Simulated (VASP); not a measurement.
# Ti2Br (P4/mmm) in VASP: reference runs

Reference runs on Ti2Br: the cell as given.

All numbers are computed with VASP 6.6.1; they aren't measurements. Logs are shortened: lines on timing, memory, paths and dates and some standing lists are left out, and cuts for length are marked.

### Step 1. The crystal as given

The structure is tetragonal, space group P4/mmm (No. 123). Conventional cell: a = 4.133 Å, b = 4.133 Å, c = 4.464 Å, α = 90.00°, β = 90.00°, γ = 90.00°. Ti (site symmetry mmm) is surrounded by 2 Br at 2.07 Å. Br (site symmetry 4/mmm) has 4 Ti at 2.07 Å as nearest neighbours.

The cell was built by a generator and needn't be a form met in nature.

### Step 2. Single point, PBE

File INCAR:

```
ALGO = Normal ; EDIFF = 1E-7
ENCUT = 520 ; GGA = PE
ISIF = 2 ; ISMEAR = -1
LASPH = T ; LCHARG = F
LREAL = F ; LWAVE = F
NBANDS = 22 ; NELM = 80
PREC = Accurate ; SIGMA = 0.05
```

File KPOINTS:

```
k-points
0
Gamma
  7 7 6
```

File POSCAR:

```
Ti2Br
1.0
    4.1325754900      0.0000000000      0.0000000000
    0.0000000000      4.1325754900      0.0000000000
    0.0000000000      0.0000000000      4.4638796600
Ti Br
2 1
Direct
    0.0000000000      0.5000000000      0.5000000000
    0.5000000000      0.0000000000      0.5000000000
    0.5000000000      0.5000000000      0.5000000000
```

Potentials or basis: VASP PAW PBE potentials, release 64 (Ti_sv, Br).

Run with:

```
$ cat potpaw_PBE.64/Ti_sv/POTCAR potpaw_PBE.64/Br/POTCAR > POTCAR
$ mpirun -np 1 vasp_std > vasp.out
```

OUTCAR:

```text
EDIFF = 1E-7
   ENCUT = 520
   GGA = PE
   ISIF = 2
   ISMEAR = -1
   LASPH = T
   LREAL = F
   NELM = 80
   PREC = Accurate

 ion  position               nearest neighbor table
   1  0.000  0.500  0.500-   3 2.07   3 2.07
   2  0.500  0.000  0.500-   3 2.07   3 2.07
   3  0.500  0.500  0.500-   1 2.07   2 2.07   2 2.07   1 2.07

  LATTYP: Found a simple tetragonal cell.
 ALAT       =     4.1325754900
 C/A-ratio  =     1.0801689336

  Lattice vectors:

 A1 = (   4.1325754900,   0.0000000000,   0.0000000000)
 A2 = (   0.0000000000,   4.1325754900,   0.0000000000)
 A3 = (   0.0000000000,   0.0000000000,   4.4638796600)

Analysis of symmetry for initial positions (statically):
=====================================================================
 Subroutine PRICEL returns:
 Original cell was already a primitive cell.

 Routine SETGRP: Setting up the symmetry group for a
 simple tetragonal supercell.

 Subroutine GETGRP returns: Found 16 space group operations
 (whereof 16 operations were pure point group operations)
 out of a pool of 16 trial point group operations.

The static configuration has the point symmetry D_4h.

Analysis of symmetry for dynamics (positions and initial velocities):
=====================================================================
 Subroutine PRICEL returns:
 Original cell was already a primitive cell.

 Routine SETGRP: Setting up the symmetry group for a
 simple tetragonal supercell.

 Subroutine GETGRP returns: Found 16 space group operations
 (whereof 16 operations were pure point group operations)
 out of a pool of 16 trial point group operations.

The dynamic configuration has the point symmetry D_4h.

 Subroutine INISYM returns: Found 16 space group operations
 (whereof 16 operations are pure point group operations),
 and found     1 'primitive' translations

----------------------------------------------------------------------------------------

                                     Primitive cell

  volume of cell :      76.2349

  direct lattice vectors                    reciprocal lattice vectors
     4.132575490  0.000000000  0.000000000     0.241979851  0.000000000  0.000000000
     0.000000000  4.132575490  0.000000000     0.000000000  0.241979851  0.000000000
     0.000000000  0.000000000  4.463879660     0.000000000  0.000000000  0.224020376

  length of vectors
     4.132575490  4.132575490  4.463879660     0.241979851  0.241979851  0.224020376

  position of ions in fractional coordinates (direct lattice)
     0.000000000  0.500000000  0.500000000
     0.500000000  0.000000000  0.500000000
     0.500000000  0.500000000  0.500000000

  ion indices of the primitive-cell ions
   primitive index   ion index
                 1           1
                 2           2
                 3           3

----------------------------------------------------------------------------------------

 KPOINTS: k-points

Automatic generation of k-mesh.
 Grid dimensions read from file:
 generate k-points for:    7    7    6

 Generating k-lattice:

  Cartesian coordinates                     Fractional coordinates (reciprocal lattice)
     0.034568550  0.000000000  0.000000000     0.142857143  0.000000000  0.000000000
     0.000000000  0.034568550  0.000000000     0.000000000  0.142857143  0.000000000
     0.000000000  0.000000000  0.037336729     0.000000000  0.000000000  0.166666667

  Length of vectors
     0.034568550  0.034568550  0.037336729

  Shift w.r.t. Gamma in fractional coordinates (k-lattice)
     0.000000000  0.000000000  0.000000000

 Subroutine IBZKPT returns following result:
 ===========================================

 Found     40 irreducible k-points:

 Following reciprocal coordinates:
            Coordinates               Weight
  0.000000  0.000000  0.000000      1.000000
  0.142857  0.000000  0.000000      4.000000
  0.285714  0.000000  0.000000      4.000000
  0.428571  0.000000  0.000000      4.000000
  0.142857  0.142857  0.000000      4.000000
  0.285714  0.142857  0.000000      8.000000
[... 16 lines left out ...]
  0.285714  0.000000  0.333333      8.000000
  0.428571  0.000000  0.333333      8.000000
 [... further k-points ...]
   k-points           NKPTS =     40   k-points in BZ     NKDIM =     40   number of bands    NBANDS=     22
   number of dos      NEDOS =    301   number of ions     NIONS =      3
   total plane-waves  NPLWV =  36864
   dimension x,y,z NGX =    32 NGY =   32 NGZ =   36
   dimension x,y,z NGXF=    64 NGYF=   64 NGZF=   72
   ions per type =               2   1
   NGX,Y,Z   is equivalent  to a cutoff of  12.87, 12.87, 13.41 a.u.
   NGXF,Y,Z  is equivalent  to a cutoff of  25.75, 25.75, 26.81 a.u.
 SYSTEM =  unknown system
   PREC   = accura    normal or accurate (medium, high low for compatibility)
   ISTART =      0    job   : 0-new  1-cont  2-samecut
   ICHARG =      2    charge: 1-file 2-atom 10-const
   ISPIN  =      1    spin polarized calculation?
   LNONCOLLINEAR =      F non collinear calculations
   LSORBIT =      F    spin-orbit coupling
   LASPH  =      T    aspherical Exc in radial PAW
   ENCUT  =  520.0 eV  38.22 Ry    6.18 a.u.   7.68  7.68  8.30*2*pi/ulx,y,z
   NELM   =     80;   NELMIN=  2; NELMDL= -5     # of ELM steps
   EDIFF  = 0.1E-06   stopping-criterion for ELM
   LREAL  =      F    real-space projection
   EDIFFG = 0.1E-05   stopping-criterion for IOM
   NSW    =      0    number of steps for IOM
   IBRION =     -1    ionic relax: 0-MD 1-quasi-New 2-CG
   NFREE  =      0    steps in history (QN), initial steepest desc. (CG)
   ISIF   =      2    stress and relaxation
   ISYM   =      2    0-nonsym 1-usesym 2-fastsym
   POTIM  = 0.5000    time-step for ionic-motion
   TEBEG  =    0.0;   TEEND  =   0.0 temperature during run
   PSTRESS=    0.0 pullay stress
   NELECT =      31.0000    total number of electrons
   NUPDOWN=      -1.0000    fix difference up-down
   EMIN   =  10.00;   EMAX   =-10.00  energy-range for DOS
   EFERMI =   0.00;   METHOD = LEGACY
   ISMEAR =    -1;   SIGMA  =   0.05  broadening in eV -4-tet -1-fermi 0-gaus
   EFERMI_NEDOS =   21; number of points for ismear=-14 and -15
   IALGO  =     38    algorithm
   IMIX   =      4    mixing-type and parameters
     AMIX     =   0.40;   BMIX     =  1.00
     AMIX_MAG =   1.60;   BMIX_MAG =  1.00
  volume/ion in A,a.u.               =      25.41       171.49
  Fermi-wavevector in a.u.,A,eV,Ry     =   1.212860  2.291973 20.014573  1.471030
  Thomas-Fermi vector in A             =   2.348331
   LORBIT       =      0    0 simple, 1 ext, 2 COOP (PROOUT), +10 PAW based schemes
   GGA     = PE    functional components
[... 5 lines left out ...]
 non-spin polarized calculation
  energy-cutoff  :      520.00
  volume of cell :       76.23
 maximum number of plane-waves:      2081
 NGX is ok and might be reduce to    32
   NGX = 15   NGY = 15   NGZ = 17

 number of electron      31.0000009 magnetization

 Free energy of the ion-electron system (eV)
  ---------------------------------------------------
  ext. energy  EPLUGINS =         0.00000000
  ---------------------------------------------------
  free energy    TOTEN  =        -9.92356550 eV

  energy without entropy =       -9.88732940  energy(sigma->0) =       -9.90544745

 E-fermi :   4.6278     XC(G=0):  -8.9961

 val. band max:        4.6132729539   @ k =   0.4286   0.4286   0.3333
 cond. band min:       4.6604834207   @ k =   0.4286   0.4286   0.1667
 fundamental gap:      0.0472104668
 Fermi energy:         4.6278373091

 k-point     1 :       0.0000    0.0000    0.0000
  band No.  band energies     occupation
      1     -52.1346      2.00000
      2     -52.0259      2.00000
      3     -28.9648      2.00000
      4     -28.9648      2.00000
      5     -28.5445      2.00000
      6     -28.4530      2.00000
[... 14 lines left out ...]
     21       6.5260      0.00000
     22       8.0433      0.00000

 k-point     2 :       0.1429    0.0000    0.0000
  band No.  band energies     occupation
      1     -52.1293      2.00000
      2     -52.0313      2.00000
      3     -28.9727      2.00000
      4     -28.9554      2.00000
      5     -28.5395      2.00000
      6     -28.4570      2.00000
[... 14 lines left out ...]
     21       6.5203      0.00000
     22       7.9352      0.00000

 k-point     3 :       0.2857    0.0000    0.0000
  band No.  band energies     occupation
      1     -52.1143      2.00000
      2     -52.0466      2.00000
      3     -28.9909      2.00000
      4     -28.9334      2.00000
      5     -28.5257      2.00000
      6     -28.4686      2.00000
[... 14 lines left out ...]
     21       6.6833      0.00000
     22       7.6743      0.00000

 k-point     4 :       0.4286    0.0000    0.0000
  band No.  band energies     occupation
      1     -52.0927      2.00000
      2     -52.0685      2.00000
      3     -29.0059      2.00000
      4     -28.9147      2.00000
      5     -28.5067      2.00000
      6     -28.4859      2.00000
[... 14 lines left out ...]
     21       7.1686      0.00000
     22       7.4326      0.00000

 k-point     5 :       0.1429    0.1429    0.0000
  band No.  band energies     occupation
      1     -52.1245      2.00000
      2     -52.0362      2.00000
      3     -29.0515      2.00000
      4     -28.8775      2.00000
      5     -28.5349      2.00000
      6     -28.4606      2.00000
[... 417 lines left out ...]
 k-point    22 :       0.1429    0.0000    0.3333
  band No.  band energies     occupation
      1     -52.1292      2.00000
      2     -52.0313      2.00000
      3     -28.9725      2.00000
      4     -28.9552      2.00000
      5     -28.5417      2.00000
      6     -28.4586      2.00000
[... 14 lines left out ...]
     21       6.5880      0.00000
     22       7.4789      0.00000

 k-point    23 :       0.2857    0.0000    0.3333
  band No.  band energies     occupation
      1     -52.1143      2.00000
      2     -52.0465      2.00000
      3     -28.9906      2.00000
      4     -28.9332      2.00000
      5     -28.5278      2.00000
      6     -28.4702      2.00000
[... 14 lines left out ...]
     21       6.5993      0.00000
     22       7.6800      0.00000

 k-point    24 :       0.4286    0.0000    0.3333
  band No.  band energies     occupation
      1     -52.0926      2.00000
      2     -52.0684      2.00000
      3     -29.0056      2.00000
      4     -28.9145      2.00000
      5     -28.5086      2.00000
      6     -28.4876      2.00000
[... 14 lines left out ...]
     21       7.0580      0.00000
     22       7.4402      0.00000

 [... further k-points ...]

------------------------ aborting loop because EDIFF is reached ----------------------------------------

  FORCE on cell =-STRESS in cart. coord.  units (eV):
  Direction    XX          YY          ZZ          XY          YZ          ZX
  --------------------------------------------------------------------------------------
  -------------------------------------------------------------------------------------
  Total       28.4489762     28.4489762     -2.7532490      0.0000000      0.0000000     -0.0000000
  in kB      597.8925683    597.8925683    -57.8631409      0.0000000      0.0000000     -0.0000000
  external PRESSURE =     379.3073319 kB  Pullay stress =       0.0000000 kB

 VOLUME and BASIS-vectors are now :
 -----------------------------------------------------------------------------
  energy-cutoff  :      520.00
  volume of cell :       76.23
      direct lattice vectors                 reciprocal lattice vectors
     4.132575490  0.000000000  0.000000000     0.241979851  0.000000000  0.000000000
     0.000000000  4.132575490  0.000000000     0.000000000  0.241979851  0.000000000
     0.000000000  0.000000000  4.463879660     0.000000000  0.000000000  0.224020376

 POSITION                                       TOTAL-FORCE (eV/Angst)
 -----------------------------------------------------------------------------------
      0.00000      2.06629      2.23194         0.000000      0.000000      0.000000
      2.06629      0.00000      2.23194         0.000000      0.000000      0.000000
      2.06629      2.06629      2.23194         0.000000      0.000000      0.000000
 -----------------------------------------------------------------------------------
    total drift:                                0.000000      0.000000     -0.000000

  FREE ENERGIE OF THE ION-ELECTRON SYSTEM (eV)
  ---------------------------------------------------
  free  energy   TOTEN  =        -9.9235654996 eV

  energy  without entropy=       -9.8873294045  energy(sigma->0) =       -9.90544745
```

Wall time 41 s (1 thread of Intel Xeon Platinum 8488C (Sapphire Rapids), shared host); peak memory 0.21 GiB.

What came out:

```yaml
Free_energy: -9.9236 eV
Pressure: 37.9 GPa
Band_gap_on_the_k_mesh: none (metal or under the smearing width)
```

Caveat: the pressure on the cell as given is tens of GPa; this functional lacks dispersion, which binds the layers, so the pressure and a relaxed spacing across them are unreliable; an odd number of electrons without spin polarisation forces a metal; a magnetic or distorted state may lie lower; semilocal functionals often make such compounds metallic where correlation or magnetic order opens a gap, which also shifts bond lengths.
